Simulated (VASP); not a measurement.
# Gap, carriers and strain in BiSb, part 2 of 3

The runs below take BiSb at its given cell and follow the band edges through several levels. The cell is generated by rule, not measured, and may not be a known phase.

VASP 6.6.1, plane waves and PAW; the level of theory is named at each step.

Still holding for the runs below: The k-mesh is coarse for a metal.

So far. Step 3 (Bands on a dense mesh): At 8.8 GPa the cell is away from the equilibrium volume of this level: left free, it would expand.

The structure was built from a prototype and need not be the compound's stable phase.

## Step 4: Bands with spin-orbit coupling

This step: PBE, spin-orbit coupling; plane waves and PAW (Sb, Bi_d); invented cell (VASP 6.6.1).

Spin-orbit coupling can split and shift the band edges, more so for heavy elements, so the bands are solved again with spinors.

INCAR reads:

```
SYSTEM = BiSb
PREC = Accurate
ENCUT = 400
EDIFF = 1E-06
NELM = 100
ISMEAR = 0
SIGMA = 0.02
LREAL = .FALSE.
ALGO = Normal
GGA = PE
LNONCOLLINEAR = .TRUE.
MAGMOM = 0 0 0 0 0 0
NBANDS = 32
GGA_COMPAT = .FALSE.
LASPH = .TRUE.
LSORBIT = .TRUE.
LORBIT = 11
LWAVE = .FALSE.
LCHARG = .FALSE.
KPAR = 4
ISIF = 2
```

POSCAR reads:

```
BiSb
1.0
    0.0000000000      3.3486300000      3.3486300000
    3.3486300000      0.0000000000      3.3486300000
    3.3486300000      3.3486300000      0.0000000000
Sb Bi
1 1
Direct
    0.0000000000      0.0000000000      0.0000000000
    0.2500000000      0.2500000000      0.2500000000
```

KPOINTS reads:

```
Automatic mesh
0
Gamma
8 8 8
0 0 0
```

KPOINTS_OPT reads:

```
Line mode
16
Line-mode
Reciprocal
  0.00000000   0.00000000   0.00000000 GAMMA
  0.50000000   0.00000000   0.50000000 X

  0.50000000   0.00000000   0.50000000 X
  0.50000000   0.25000000   0.75000000 W

  0.50000000   0.25000000   0.75000000 W
  0.37500000   0.37500000   0.75000000 K

  0.37500000   0.37500000   0.75000000 K
  0.00000000   0.00000000   0.00000000 GAMMA

  0.00000000   0.00000000   0.00000000 GAMMA
  0.50000000   0.50000000   0.50000000 L

  0.50000000   0.50000000   0.50000000 L
  0.62500000   0.25000000   0.62500000 U

  0.62500000   0.25000000   0.62500000 U
  0.50000000   0.25000000   0.75000000 W

  0.50000000   0.25000000   0.75000000 W
  0.50000000   0.50000000   0.50000000 L

  0.50000000   0.50000000   0.50000000 L
  0.37500000   0.37500000   0.75000000 K

  0.62500000   0.25000000   0.62500000 U
  0.50000000   0.00000000   0.50000000 X
```

Potentials, in the order of the species: Sb and Bi_d (PBE family, release 64).

The run is started by

```bash
$ mpirun -np 4 vasp_ncl
```

The program printed:

```text
[... set-up lines as in an earlier step ...]
 entering main loop
       N       E                     dE             d eps       ncg     rms          rms(c)
DAV:   1     0.175183994852E+03    0.17518E+03   -0.80041E+03  2760   0.997E+02
DAV:   2     0.876384106930E+01   -0.16642E+03   -0.16180E+03  2992   0.313E+02
DAV:   3    -0.748186417084E+01   -0.16246E+02   -0.16033E+02  3376   0.117E+02
DAV:   4    -0.806508466310E+01   -0.58322E+00   -0.58144E+00  3288   0.254E+01
DAV:   5    -0.808985372746E+01   -0.24769E-01   -0.24764E-01  3928   0.467E+00    0.276E+00
DAV:   6    -0.804557612543E+01    0.44278E-01   -0.42803E-02  3480   0.117E+00    0.166E+00
DAV:   7    -0.803130210718E+01    0.14274E-01   -0.21811E-02  3352   0.690E-01    0.108E+00
DAV:   8    -0.803019319868E+01    0.11089E-02   -0.33939E-03  4024   0.342E-01    0.239E-01
DAV:   9    -0.803033646544E+01   -0.14327E-03   -0.34189E-04  3232   0.101E-01    0.562E-02
DAV:  10    -0.803037218702E+01   -0.35722E-04   -0.94223E-05  3088   0.761E-02    0.134E-02
DAV:  11    -0.803038893629E+01   -0.16749E-04   -0.20222E-05  3192   0.303E-02    0.111E-02
DAV:  12    -0.803039006616E+01   -0.11299E-05   -0.26859E-06  2832   0.163E-02    0.544E-03
DAV:  13    -0.803039007093E+01   -0.47617E-08   -0.14549E-07  2064   0.422E-03
   1 F= -.80303901E+01 E0= -.80299854E+01  d E =-.809287E-03  mag=     0.0000     0.0000     0.0000
 Start KPOINTS_OPT (optional k-point list driver)
k-point batch [1-43\160]
       N       E                     dE             ncg
DAV:   1     0.210735222786E+03   -0.17676E+05     2752
DAV:   2    -0.680027214934E+04   -0.70110E+04     2944
DAV:   3    -0.748230128568E+04   -0.68203E+03     3456
DAV:   4    -0.750738691868E+04   -0.25086E+02     3464
DAV:   5    -0.750828989478E+04   -0.90298E+00     3896
DAV:   6    -0.750831652568E+04   -0.26631E-01     3904
DAV:   7    -0.750831701600E+04   -0.49032E-03     3960
DAV:   8    -0.750831702814E+04   -0.12137E-04     3592
DAV:   9    -0.750831702844E+04   -0.30370E-06     2296
[...]
k-point batch [130-160\160]
       N       E                     dE             ncg
DAV:   1     0.531844612981E+04   -0.15525E+05     1984
DAV:   2     0.309959989002E+03   -0.50085E+04     2088
DAV:   3    -0.167778369670E+03   -0.47774E+03     2528
DAV:   4    -0.184533368762E+03   -0.16755E+02     2624
DAV:   5    -0.185079493631E+03   -0.54612E+00     2720
DAV:   6    -0.185098444033E+03   -0.18950E-01     2896
DAV:   7    -0.185098884189E+03   -0.44016E-03     2736
DAV:   8    -0.185098894171E+03   -0.99823E-05     2696
DAV:   9    -0.185098894385E+03   -0.21317E-06     1568
```

The job ended after 2.2 min (4 MPI ranks of AMD EPYC 7R43, shared host; peak memory 1.4 GiB; 8.7 min of CPU time).

From OUTCAR (step 4):

```text
The static configuration has the point symmetry T_d .

 Found     43 irreducible k-points:

   k-points           NKPTS =     43   k-points in BZ     NKDIM =     43   number of bands    NBANDS=     32

   NELECT =      20.0000    total number of electrons

 E-fermi :   5.4686

 k-point     1 :       0.0000    0.0000    0.0000
  band No.  band energies     occupation
    ...
     18       4.2041      1.00000
     19       4.2041      1.00000
     20       4.2041      1.00000
     21       5.4360      0.98940
     22       5.4360      0.98940
     23       6.5553      0.00000
     24       6.5553      0.00000
     25       6.5553      0.00000
     26       6.5553      0.00000
     27       9.1110      0.00000
    ...

 k-point     2 :       0.1250    0.0000    0.0000
  band No.  band energies     occupation
    ...
     16       2.6951      1.00000
     17       3.8861      1.00000
     18       3.8861      1.00000
     19       3.9815      1.00000
     20       3.9899      1.00000
     21       5.9284      0.00000
     22       5.9284      0.00000
     23       6.7711      0.00000
     24       6.7711      0.00000
     25       6.8460      0.00000
    ...

  Total        4.3905297      4.3905297      4.3905297     -0.0000000      0.0000000     -0.0000000
  in kB       93.6690282     93.6690282     93.6690282     -0.0000000      0.0000000     -0.0000000
  external PRESSURE =      93.6690282 kB  Pullay stress =       0.0000000 kB

 POSITION                                       TOTAL-FORCE (eV/Angst)
 -----------------------------------------------------------------------------------
      0.00000      0.00000      0.00000         0.000000      0.000000      0.000000
      1.67431      1.67431      1.67431        -0.000000     -0.000000     -0.000000
 -----------------------------------------------------------------------------------
    total drift:                               -0.000000     -0.000000     -0.000000

  FREE ENERGIE OF THE ION-ELECTRON SYSTEM (eV)
  ---------------------------------------------------
  free  energy   TOTEN  =        -8.0303900709 eV

  energy  without entropy=       -8.0295807842  energy(sigma->0) =       -8.02998543

 Spin-Orbit-Coupling matrix elements
 Ion:    1  E_soc:     -0.1779018
 Ion:    2  E_soc:     -1.6225992

 total charge
# of ion       s       p       d       tot
------------------------------------------
    1        1.229   1.220   0.030   2.479
    2        1.557   1.407   9.930  12.895
--------------------------------------------------
tot          2.786   2.627   9.960  15.373

 magnetization (x)
# of ion       s       p       d       tot
------------------------------------------
    1        0.000   0.000  -0.000   0.000
    2       -0.000   0.000  -0.000  -0.000
--------------------------------------------------
tot         -0.000   0.000  -0.000   0.000

 magnetization (y)
# of ion       s       p       d       tot
------------------------------------------
    1        0.000  -0.000  -0.000  -0.000
    2       -0.000   0.000   0.000  -0.000
--------------------------------------------------
tot         -0.000  -0.000  -0.000  -0.000

 magnetization (z)
# of ion       s       p       d       tot
------------------------------------------
    1       -0.000   0.000  -0.000   0.000
    2        0.000  -0.000   0.000  -0.000
--------------------------------------------------
tot          0.000  -0.000  -0.000  -0.000

[... 6 parts as in an earlier step ...]

[... 6 further parts left out ...]
```

LASPH is switched on together with spin-orbit coupling, so the change from the scalar run holds both.

Numbers from this step:

```yaml
scf_cycles: 13
bands: 32
irreducible_k_points: 43
free_energy_toten: -8.030 eV
energy_at_zero_smearing: -8.030 eV
fermi_energy: 5.469 eV
pressure: 9.367 GPa
```

The spin moment in the PAW sphere vanishes on all atoms.

On-site spin-orbit energy by atom:

| atom | on-site spin-orbit energy (eV) |
| --- | --- |
| Sb1 | -0.18 |
| Bi2 | -1.62 |

The electronic bands at the labelled points (eV, zero at the Fermi level; # counts the bands kept):

```
          point     #5     #6     #7     #8     #9    #10   #11   #12
              Γ  -1.26  -1.26  -1.26  -1.26  -0.03  -0.03  1.09  1.09
0.53 of the way  -2.93  -2.93  -0.50  -0.50  -0.12  -0.12  2.86  2.86
              X  -3.61  -3.61  -0.71  -0.71  -0.39  -0.39  4.69  4.69
0.53 of the way  -3.92  -3.75  -0.19   0.04   0.10   0.64  3.61  3.88
              W  -4.09  -3.88   0.56   0.64   0.98   1.95  2.63  2.81
0.47 of the way  -3.88  -3.66  -0.02   0.11   1.13   1.65  3.03  3.18
              K  -3.57  -3.41  -0.56  -0.54   1.21   1.56  3.39  3.66
0.53 of the way  -2.46  -2.18  -1.21  -1.05   1.07   1.35  1.68  1.77
              Γ  -1.26  -1.26  -1.26  -1.26  -0.03  -0.03  1.09  1.09
0.53 of the way  -2.08  -2.08  -1.93  -1.92   1.14   1.14  1.92  1.94
              L  -2.45  -2.45  -2.27  -2.27   1.52   1.52  2.18  2.18
0.53 of the way  -3.17  -3.00  -0.90  -0.75   1.60   1.75  2.74  2.75
              U  -3.57  -3.41  -0.56  -0.54   1.21   1.56  3.39  3.66
0.47 of the way  -3.83  -3.61  -0.14  -0.01   1.15   1.62  3.10  3.27
              W  -4.09  -3.88   0.56   0.64   0.98   1.95  2.63  2.81
0.47 of the way  -3.42  -3.15  -0.57  -0.36   1.38   1.78  2.71  3.09
              L  -2.45  -2.45  -2.27  -2.27   1.52   1.52  2.18  2.18
0.47 of the way  -3.11  -2.92  -1.05  -0.89   1.58   1.68  2.59  2.60
              K  -3.57  -3.41  -0.56  -0.54   1.21   1.56  3.39  3.66
      jump to U  -3.57  -3.41  -0.56  -0.54   1.21   1.56  3.39  3.66
0.47 of the way  -3.74  -3.57  -0.63  -0.55   0.04   0.35  4.08  4.36
              X  -3.61  -3.61  -0.71  -0.71  -0.39  -0.39  4.69  4.69
```

Of the projections kept (Sb, Bi), the largest for each band there; the rest of the weight can lie on other orbitals:

```csv
point,#5,#6,#7,#8,#9,#10,#11,#12
Γ,Sb 0.53,Sb 0.53,Sb 0.53,Sb 0.53,Sb 0.60,Sb 0.60,Bi 0.65,Bi 0.65
X,Sb 0.51,Sb 0.51,Sb 0.69,Sb 0.69,Bi 0.68,Bi 0.68,Bi 0.52,Bi 0.52
W,Sb 0.53,Bi 0.55,Sb 0.76,Bi 0.74,Sb 0.76,Bi 0.76,Sb 0.60,Sb 0.74
K,Bi 0.56,Bi 0.52,Bi 0.53,Sb 0.59,Bi 0.52,Sb 0.52,Sb 0.53,Bi 0.59
Γ,Sb 0.53,Sb 0.53,Sb 0.53,Sb 0.53,Sb 0.60,Sb 0.60,Bi 0.65,Bi 0.65
L,Sb 0.54,Sb 0.54,Bi 0.51,Bi 0.51,Sb 0.50,Sb 0.50,Bi 0.60,Bi 0.60
```

## Step 5: Orbitals for bands with HSE06

This step: PBE; plane waves and PAW (Sb, Bi_d); invented cell (VASP 6.6.1).

The hybrid starts from PBE orbitals, which saves many expensive cycles.

INCAR reads:

```
SYSTEM = BiSb
PREC = Accurate
ENCUT = 400
EDIFF = 1E-05
NELM = 100
ISMEAR = 0
SIGMA = 0.02
LREAL = .FALSE.
ALGO = Normal
GGA = PE
NBANDS = 16
LORBIT = 11
LWAVE = .TRUE.
LCHARG = .FALSE.
KPAR = 4
```

POSCAR is that of step 4.

KPOINTS reads:

```
Automatic mesh
0
Gamma
4 4 4
0 0 0
```

The run is started by

```bash
$ mpirun -np 4 vasp_std
```

The program printed:

```text
[... set-up lines as in an earlier step ...]
 entering main loop
       N       E                     dE             d eps       ncg     rms          rms(c)
DAV:   1     0.137387664271E+03    0.13739E+03   -0.84528E+03   256   0.972E+02
DAV:   2     0.132109429855E+01   -0.13607E+03   -0.13464E+03   288   0.286E+02
DAV:   3    -0.720586620688E+01   -0.85270E+01   -0.85168E+01   304   0.833E+01
DAV:   4    -0.742634031168E+01   -0.22047E+00   -0.22045E+00   360   0.155E+01
DAV:   5    -0.742971112394E+01   -0.33708E-02   -0.33708E-02   336   0.144E+00    0.241E+00
DAV:   6    -0.738955253901E+01    0.40159E-01   -0.68717E-02   312   0.173E+00    0.142E+00
DAV:   7    -0.738118035148E+01    0.83722E-02   -0.36072E-02   328   0.100E+00    0.496E-01
DAV:   8    -0.738089394232E+01    0.28641E-03   -0.40260E-03   368   0.449E-01    0.742E-02
DAV:   9    -0.738088316935E+01    0.10773E-04   -0.28706E-04   344   0.127E-01    0.251E-02
DAV:  10    -0.738088298886E+01    0.18050E-06   -0.40218E-05   336   0.350E-02
   1 F= -.73808830E+01 E0= -.73803541E+01  d E =-.105786E-02
 writing wavefunctions
```

Run time: 4 s. Hardware: 4 MPI ranks; peak memory 0.54 GiB.

Parts of OUTCAR (step 5):

```text
   k-points           NKPTS =      8   k-points in BZ     NKDIM =      8   number of bands    NBANDS=     16

   NELECT =      20.0000    total number of electrons

 E-fermi :   5.2860

 k-point     1 :       0.0000    0.0000    0.0000
  band No.  band energies     occupation
    ...
      6      -7.6860      2.00000
      7      -0.2280      2.00000
      8       3.7132      2.00000
      9       3.7132      2.00000
     10       3.7132      2.00000
     11       6.1331      0.00000
     12       6.1331      0.00000
     13       6.1331      0.00000
     14       9.0604      0.00000
     15      12.3653      0.00000
    ...

  Total        3.6008866      3.6008866      3.6008866     -0.0000000      0.0000000     -0.0000000
  in kB       76.8225177     76.8225177     76.8225177     -0.0000000      0.0000000     -0.0000000
  external PRESSURE =      76.8225177 kB  Pullay stress =       0.0000000 kB

  FREE ENERGIE OF THE ION-ELECTRON SYSTEM (eV)
  ---------------------------------------------------
  free  energy   TOTEN  =        -7.3808829889 eV

  energy  without entropy=       -7.3798251334  energy(sigma->0) =       -7.38035406

[... 7 parts as in an earlier step ...]

[... 10 further parts left out ...]
```

This step gave:

```yaml
scf_cycles: 10
bands: 16
irreducible_k_points: 8
free_energy_toten: -7.381 eV
energy_at_zero_smearing: -7.380 eV
fermi_energy: 5.286 eV
pressure: 7.682 GPa
```

The run ends at a pressure of 7.68 GPa.

(Part 2 of 3 ends here.)

[Lines on the potential files, build, host, timing and source positions are cut from VASP's logs without a mark.]

[Logs are printed without paths, hosts, clocks, repeated set-up lines and the standing remarks that a program may print on its own settings, such as how far it seeks lower states.]

[Hosts, paths, dates, database ids (printed as entryN), source tags and the programs' standing remarks are cut or masked in the printed files.]

[In band tables of VASP the shares of atoms and orbitals are scaled to a sum of 1 inside the atoms' spheres.]
